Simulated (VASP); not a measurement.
# A VASP study of AlSiGeN (BLYP): structure first, properties next, part 3 of 4

What structure does AlSiGeN take at this level, and what are its properties? The cell is invented: it takes the structure of a Materials Project entry for AlSiCN (space group 156 there), with some of its atoms replaced by other elements, volume scaled by an estimate. It may not be a known or stable phase. The atoms of the start are displaced at random from the sites of a P3m1 cell.

VASP 6.6.1; BLYP; plane waves and PAW (Ge_d, Si, Al, N); invented cell.

So far. Step 3 (Relaxing cell and atoms (BLYP)): It ends with a largest force of 0.009 eV/Å and a pressure of 0.04 GPa. Step 4 (Single point with fields (BLYP)): In this run the pressure is 0.03 GPa, small enough to go on.

### 5. Band structure (BLYP)

The mesh alone shows little of the dispersion and can miss band extrema, so KPOINTS_OPT adds a path through the symmetry points after the self-consistent cycle.

Input file INCAR:

```
SYSTEM = AlSiGeN
PREC = Accurate
ENCUT = 520
EDIFF = 1E-06
NELM = 100
ISMEAR = -1
SIGMA = 0.05
LREAL = .FALSE.
ALGO = Normal
GGA = B5
ALDAX = 1
AGGAX = 1
AGGAC = 1
ALDAC = 0
NBANDS = 27
LORBIT = 11
LWAVE = .FALSE.
LCHARG = .FALSE.
KPAR = 2
```

Input file POSCAR:

```
AlSiGeN
1.0
    3.5978112134     -0.0004366730     -0.0001905650
   -1.7992816656      3.1145046823      0.0008075674
   -0.0010477238      0.0007499925      5.9232994656
Ge Si Al N
1 1 1 1
Direct
    0.6663713559      0.3305081844      0.1210252945
    0.9997011946      0.9976041118      0.9455360730
    0.6664112613      0.3334706378      0.5472575936
    0.9996621882      0.9995760659      0.6351110388
```

Input file KPOINTS:

```
Automatic mesh
0
Gamma
7 7 4
0 0 0
```

Input file KPOINTS_OPT:

```
Line mode
16
Line-mode
Reciprocal
  0.50000000   0.00000000   0.00000000 X
  0.00000000   0.00000000   0.00000000 GAMMA

  0.00000000   0.00000000   0.00000000 GAMMA
  0.00000000   0.00000000  -0.50000000 Y

  0.50000000   0.00000000  -0.50000000 L
  0.00000000   0.00000000   0.00000000 GAMMA

  0.00000000   0.00000000   0.00000000 GAMMA
 -0.50000000   0.50000000   0.50000000 Z

  0.00000000   0.50000000   0.50000000 N
  0.00000000   0.00000000   0.00000000 GAMMA

  0.00000000   0.00000000   0.00000000 GAMMA
 -0.50000000   0.50000000   0.00000000 M

  0.00000000   0.50000000   0.00000000 R
  0.00000000   0.00000000   0.00000000 GAMMA
```

Potentials, in the order of the species: Ge_d, Si, Al and N (PBE family, release 64).

Launch:

```sh
$ mpirun -np 2 vasp_std
```

Log:

```text
[... set-up lines as in an earlier step ...]
 entering main loop
       N       E                     dE             d eps       ncg     rms          rms(c)
DAV:   1     0.192984115218E+03    0.19298E+03   -0.11313E+04  6957   0.173E+03
DAV:   2     0.809944375445E+01   -0.18488E+03   -0.17029E+03  5955   0.571E+02
DAV:   3    -0.218305650755E+02   -0.29930E+02   -0.29557E+02  6260   0.103E+02
DAV:   4    -0.229815058862E+02   -0.11509E+01   -0.11499E+01  6572   0.217E+01
DAV:   5    -0.230063588139E+02   -0.24853E-01   -0.24850E-01  6441   0.364E+00    0.947E+00
DAV:   6    -0.205838214799E+02    0.24225E+01   -0.96303E+00  6528   0.126E+01    0.432E+00
DAV:   7    -0.204658974157E+02    0.11792E+00   -0.10671E+00  6084   0.534E+00    0.247E+00
DAV:   8    -0.204358807928E+02    0.30017E-01   -0.17625E-01  6631   0.239E+00    0.622E-01
DAV:   9    -0.204355386301E+02    0.34216E-03   -0.21808E-02  6403   0.841E-01    0.238E-01
DAV:  10    -0.204362796367E+02   -0.74101E-03   -0.25833E-03  6110   0.250E-01    0.634E-02
DAV:  11    -0.204363287725E+02   -0.49136E-04   -0.16501E-04  6359   0.747E-02    0.321E-02
DAV:  12    -0.204363439105E+02   -0.15138E-04   -0.26815E-05  6083   0.318E-02    0.105E-02
DAV:  13    -0.204363458767E+02   -0.19662E-05   -0.33679E-06  6241   0.102E-02    0.279E-03
DAV:  14    -0.204363461145E+02   -0.23775E-06   -0.46923E-07  4811   0.473E-03
   1 F= -.20436346E+02 E0= -.20435372E+02  d E =-.194733E-02
 Start KPOINTS_OPT (optional k-point list driver)
k-point batch [1-99\112]
       N       E                     dE             ncg
DAV:   1     0.461672892647E+04   -0.37180E+05     6937
DAV:   2    -0.130347988802E+05   -0.17652E+05     5912
DAV:   3    -0.158286414921E+05   -0.27938E+04     6333
DAV:   4    -0.159339178913E+05   -0.10528E+03     6529
DAV:   5    -0.159363435137E+05   -0.24256E+01     6599
DAV:   6    -0.159364352516E+05   -0.91738E-01     6535
DAV:   7    -0.159364410091E+05   -0.57575E-02     7592
DAV:   8    -0.159364411052E+05   -0.96105E-04     6104
DAV:   9    -0.159364411100E+05   -0.47610E-05     4371
DAV:  10    -0.159364411103E+05   -0.34845E-06     3534
k-point batch [100-112\112]
       N       E                     dE             ncg
DAV:   1     0.350478273881E+05   -0.37190E+04      914
DAV:   2     0.327486064284E+05   -0.22992E+04      778
DAV:   3     0.323819020461E+05   -0.36670E+03      855
DAV:   4     0.323678701568E+05   -0.14032E+02      828
DAV:   5     0.323675578058E+05   -0.31235E+00      864
DAV:   6     0.323675469914E+05   -0.10814E-01      830
DAV:   7     0.323675463060E+05   -0.68547E-03     1029
DAV:   8     0.323675462962E+05   -0.97190E-05      782
DAV:   9     0.323675462957E+05   -0.49127E-06      557
```

Wall time 4.1 min (2 MPI ranks of AMD EPYC 7R43, shared host); peak memory 0.69 GiB.

OUTCAR, selected parts (step 5):

```text
   k-points           NKPTS =     99   k-points in BZ     NKDIM =     99   number of bands    NBANDS=     27

   NELECT =      26.0000    total number of electrons

 E-fermi :   7.0320

 k-point     1 :       0.0000    0.0000    0.0000
  band No.  band energies     occupation
    ...
      8      -0.8991      2.00000
      9       2.9473      2.00000
     10       2.9530      2.00000
     11       4.8114      2.00000
     12       5.8077      2.00000
     13       7.4403      0.00057
     14       7.4440      0.00053
     15      10.5432      0.00000
     16      10.6959      0.00000
     17      10.7109      0.00000
    ...

  Total        0.0124566      0.0165416      0.0181223      0.0007639     -0.0007311      0.0005766
  in kB        0.3007117      0.3993254      0.4374841      0.0184418     -0.0176505      0.0139188
  external PRESSURE =       0.3791737 kB  Pullay stress =       0.0000000 kB

 POSITION                                       TOTAL-FORCE (eV/Angst)
 -----------------------------------------------------------------------------------
      1.80267      1.02917      0.71701        -0.003519      0.005802      0.005616
      1.80077      3.10732      5.60131        -0.002613      0.004810     -0.004640
      1.79704      1.03872      3.24171         0.003428     -0.007423     -0.001846
      1.79741      3.11322      3.76257         0.002704     -0.003189      0.000869
 -----------------------------------------------------------------------------------
    total drift:                               -0.000081      0.000384      0.000577

  FREE ENERGIE OF THE ION-ELECTRON SYSTEM (eV)
  ---------------------------------------------------
  free  energy   TOTEN  =       -20.4363461145 eV

  energy  without entropy=      -20.4343987887  energy(sigma->0) =      -20.43537245

[... 8 parts as in an earlier step ...]

[... 8 further parts left out ...]
```

Spin-orbit coupling is off here; it would split degenerate levels.

This step gave:

* bands: 27
* pressure: 0.03792 GPa

Electronic bands along the path, in eV, zero at the Fermi level; # counts the bands kept:

```csv
point,#3,#4,#5,#6,#7,#8,#9,#10
X,-5.53,-4.82,-3.38,-1.40,0.74,2.18,2.76,4.61
0.53 of the way,-4.44,-3.12,-2.50,-0.63,0.45,2.44,4.07,4.78
Γ,-4.08,-2.22,-1.22,0.41,0.41,3.51,3.66,3.68
0.53 of the way,-4.07,-3.79,-0.01,0.33,0.34,3.38,3.86,3.87
Y,-4.06,-4.05,0.27,0.28,0.68,2.82,4.10,4.10
jump to L,-4.74,-4.61,-2.37,-1.71,0.74,1.50,2.45,3.61
0.47 of the way,-4.49,-4.09,-2.62,-0.94,0.82,2.94,3.42,3.95
Γ,-4.08,-2.22,-1.22,0.41,0.41,3.51,3.66,3.68
0.47 of the way,-4.42,-3.74,-2.33,-0.74,1.00,2.19,3.58,4.72
Z,-4.74,-4.61,-2.36,-1.70,0.74,1.51,2.45,3.61
jump to N,-4.74,-4.62,-2.37,-1.71,0.75,1.50,2.45,3.61
0.47 of the way,-4.48,-4.08,-2.62,-0.94,0.82,2.94,3.42,3.95
Γ,-4.08,-2.22,-1.22,0.41,0.41,3.51,3.66,3.68
0.47 of the way,-4.44,-3.12,-2.50,-0.63,0.45,2.44,4.08,4.78
M,-5.53,-4.82,-3.38,-1.40,0.74,2.19,2.77,4.62
jump to R,-5.53,-4.82,-3.37,-1.41,0.74,2.16,2.76,4.61
0.47 of the way,-4.51,-3.67,-2.60,-0.80,0.65,2.33,3.71,4.82
Γ,-4.08,-2.22,-1.22,0.41,0.41,3.51,3.66,3.68
```

Of the projections kept (Ge, Si, Al, N), the largest for each band there; the rest of the weight can lie on other orbitals:

```csv
point,#3,#4,#5,#6,#7,#8,#9,#10
X,N 0.44,N 0.79,Ge 0.52,Ge 0.56,Al 0.45,N 0.46,Ge 0.42,Ge 0.45
Γ,N 0.89,N 0.53,Al 0.46,Ge 0.62,Ge 0.62,Ge 0.49,Si 0.44,Si 0.45
Y,N 0.90,N 0.90,Ge 0.62,Ge 0.62,Al 0.46,N 0.41,Ge 0.53,Ge 0.53
L,N 0.82,N 0.59,Ge 0.51,Ge 0.59,Ge 0.27,Ge 0.43,Ge 0.44,Al 0.42
Γ,N 0.89,N 0.53,Al 0.46,Ge 0.62,Ge 0.62,Ge 0.49,Si 0.44,Si 0.45
Z,N 0.82,N 0.59,Ge 0.51,Ge 0.59,Ge 0.27,Ge 0.43,Ge 0.44,Al 0.42
```

There is no gap at this level.

### 6. Density of states (BLYP)

Here the states are counted by energy and projected on the atoms. The mesh is finer than in the run before.

INCAR: that of step 5 with these lines changed.

```diff
@@ -5,3 +5,3 @@
 NELM = 100
-ISMEAR = -1
+ISMEAR = -5
 SIGMA = 0.05
@@ -19 +19,2 @@
 KPAR = 2
+NEDOS = 2001
```

POSCAR is that of step 5.

Input file KPOINTS:

```
Automatic mesh
0
Gamma
11 11 6
0 0 0
```

Launch:

```sh
$ mpirun -np 2 vasp_std
```

Log:

```text
[... set-up lines as in an earlier step ...]
 entering main loop
       N       E                     dE             d eps       ncg     rms          rms(c)
DAV:   1     0.193729037797E+03    0.19373E+03   -0.11347E+04 25634   0.173E+03
DAV:   2     0.770333925500E+01   -0.18603E+03   -0.17178E+03 22159   0.576E+02
DAV:   3    -0.218485277176E+02   -0.29552E+02   -0.29213E+02 23298   0.102E+02
DAV:   4    -0.229781927610E+02   -0.11297E+01   -0.11288E+01 23995   0.215E+01
DAV:   5    -0.230029863236E+02   -0.24794E-01   -0.24792E-01 24091   0.362E+00    0.946E+00
DAV:   6    -0.205731294712E+02    0.24299E+01   -0.96706E+00 24257   0.125E+01    0.426E+00
DAV:   7    -0.204626478058E+02    0.11048E+00   -0.10372E+00 22118   0.523E+00    0.247E+00
DAV:   8    -0.204349705167E+02    0.27677E-01   -0.18764E-01 24539   0.246E+00    0.575E-01
DAV:   9    -0.204326088571E+02    0.23617E-02   -0.29496E-02 23832   0.986E-01    0.260E-01
DAV:  10    -0.204333809984E+02   -0.77214E-03   -0.32995E-03 22326   0.293E-01    0.757E-02
DAV:  11    -0.204334017654E+02   -0.20767E-04   -0.20479E-04 23816   0.901E-02    0.301E-02
DAV:  12    -0.204334284513E+02   -0.26686E-04   -0.29925E-05 21771   0.282E-02    0.113E-02
DAV:  13    -0.204334362959E+02   -0.78446E-05   -0.35227E-06 23960   0.111E-02    0.336E-03
DAV:  14    -0.204334335002E+02    0.27957E-05   -0.51200E-07 17162   0.405E-03    0.151E-03
DAV:  15    -0.204334344235E+02   -0.92329E-06   -0.77658E-08 12216   0.207E-03
   1 F= -.20433434E+02 E0= -.20433434E+02  d E =0.000000E+00
 -----------------------------------------------------------------------------
|                                                                             |
|           W    W    AA    RRRRR   N    N  II  N    N   GGGG   !!!           |
|           W    W   A  A   R    R  NN   N  II  NN   N  G    G  !!!           |
|           W    W  A    A  R    R  N N  N  II  N N  N  G       !!!           |
|           W WW W  AAAAAA  RRRRR   N  N N  II  N  N N  G  GGG   !            |
|           WW  WW  A    A  R   R   N   NN  II  N   NN  G    G                |
|           W    W  A    A  R    R  N    N  II  N    N   GGGG   !!!           |
|                                                                             |
|     Tetrahedron method does not include variations of the Fermi             |
|     occupations, so forces and stress will be inaccurate. We suggest        |
|     using a different smearing scheme ISMEAR = 1 or 2 for metals in         |
|     relaxations.                                                            |
|                                                                             |
 -----------------------------------------------------------------------------
```

The job ended after 9.6 min (2 MPI ranks; peak memory 1.3 GiB).

Parts of OUTCAR (step 6):

```text
   k-points           NKPTS =    364   k-points in BZ     NKDIM =    364   number of bands    NBANDS=     27

   NELECT =      26.0000    total number of electrons

 E-fermi :   7.1260

 k-point     1 :       0.0000    0.0000    0.0000
  band No.  band energies     occupation
    ...
      9       2.9334      2.00000
     10       2.9392      2.00000
     11       4.8087      2.00000
     12       5.8002      2.00000
     13       7.4509      0.76212
     14       7.4523      0.00000
     15      10.5498      0.00000
     16      10.7001      0.00000
     17      10.7164      0.00000
     18      12.0063      0.00000
    ...

  Total        0.0209401      0.0098113     -0.0414038     -0.0028394     -0.0159658      0.0105087
  in kB        0.5055100      0.2368527     -0.9995175     -0.0685442     -0.3854267      0.2536880
  external PRESSURE =      -0.0857183 kB  Pullay stress =       0.0000000 kB

 POSITION                                       TOTAL-FORCE (eV/Angst)
 -----------------------------------------------------------------------------------
      1.80267      1.02917      0.71701         0.005014     -0.007848      0.002991
      1.80077      3.10732      5.60131        -0.010001      0.017217      0.016714
      1.79704      1.03872      3.24171         0.003162     -0.007032     -0.024223
      1.79741      3.11322      3.76257         0.001825     -0.002338      0.004518
 -----------------------------------------------------------------------------------
    total drift:                               -0.000082      0.000385      0.000688

  FREE ENERGIE OF THE ION-ELECTRON SYSTEM (eV)
  ---------------------------------------------------
  free  energy   TOTEN  =       -20.4334344235 eV

  energy  without entropy=      -20.4334344235  energy(sigma->0) =      -20.43343442

[... 6 parts as in an earlier step ...]

[... 10 further parts left out ...]
```

With tetrahedra the forces and stress of a metal are not exact derivatives of the energy.

Numbers from this step:

| Property | Result |
| --- | --- |
| SCF cycles | 15 |
| irreducible k-points | 364 |
| free energy (TOTEN) | -20.43 eV |
| Fermi energy | 7.126 eV |
| pressure | -0.008572 GPa |
| DOS at the Fermi level | 0.4011 states/eV/cell |

[end of part 3 of 4]

[Lines on the potential files, build, host, timing and source positions are cut from VASP's logs without a mark.]

[Logs are printed without paths, hosts, clocks, repeated set-up lines and the standing remarks that a program may print on its own settings, such as how far it seeks lower states.]

[Hosts, paths, dates, database ids (printed as entryN), source tags and the programs' standing remarks are cut or masked in the printed files.]

[A measured line is paired with the nearest computed mode of its activity, which favours agreement.]

[In band tables of VASP the shares of atoms and orbitals are scaled to a sum of 1 inside the atoms' spheres.]
